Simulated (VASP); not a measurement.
OSZICAR of a VASP run on Ag$_{2}$O (cuprite):

**OSZICAR**
```
       N       E                     dE             d eps       ncg     rms          rms(c)
DAV:   1     0.382876966335E+03    0.38288E+03   -0.28779E+04  1320   0.162E+03
DAV:   2    -0.114569867963E+01   -0.38402E+03   -0.37182E+03  1437   0.359E+02
DAV:   3    -0.251787304922E+02   -0.24033E+02   -0.23749E+02  1507   0.855E+01
DAV:   4    -0.255437251683E+02   -0.36499E+00   -0.36437E+00  1428   0.114E+01
DAV:   5    -0.255474148211E+02   -0.36897E-02   -0.36874E-02  1549   0.113E+00    0.200E+01
DAV:   6    -0.218098353370E+02    0.37376E+01   -0.25477E+01  1646   0.364E+01    0.118E+01
DAV:   7    -0.214791000939E+02    0.33074E+00   -0.24445E+00  1460   0.127E+01    0.844E+00
DAV:   8    -0.215827486131E+02   -0.10365E+00   -0.15672E+00  1430   0.678E+00    0.394E+00
DAV:   9    -0.214598060581E+02    0.12294E+00   -0.38051E-01  1621   0.381E+00    0.866E-01
DAV:  10    -0.214584572855E+02    0.13488E-02   -0.32878E-02  1334   0.104E+00    0.237E-01
DAV:  11    -0.214583752180E+02    0.82067E-04   -0.10710E-03  1592   0.184E-01    0.137E-01
DAV:  12    -0.214584056234E+02   -0.30405E-04   -0.17553E-04  1400   0.108E-01    0.388E-02
DAV:  13    -0.214583801794E+02    0.25444E-04   -0.10139E-04  2001   0.791E-02    0.118E-02
DAV:  14    -0.214583814112E+02   -0.12318E-05   -0.12697E-05  1347   0.217E-02    0.112E-02
DAV:  15    -0.214583807647E+02    0.64657E-06   -0.38256E-06  1491   0.121E-02    0.146E-03
DAV:  16    -0.214583806150E+02    0.14964E-06   -0.24692E-07   990   0.459E-03    0.146E-03
DAV:  17    -0.214583806913E+02   -0.76238E-07   -0.36826E-08   734   0.138E-03
   1 F= -.23297345E+02 E0= -.23297486E+02  d E =0.423095E-03
```

### Question
Which electronic solver shows in the log?

### Answer
It is blocked Davidson (ALGO = Normal, or the opening steps of other solvers). The INCAR had ALGO = Normal.

### Question
Can the final energy be trusted as converged?

### Answer
The calculation finished and met its thresholds. It stopped with EDIFF = 1E-7, NELM = 100 (PBE GGA with D3 dispersion (Becke-Johnson damping), plane waves, VASP's PBE PAW potentials (set 64)).

The compound is Ag2O in the cuprite structure. This cell is one point of a volume scan, at 1.03 of the reference volume.
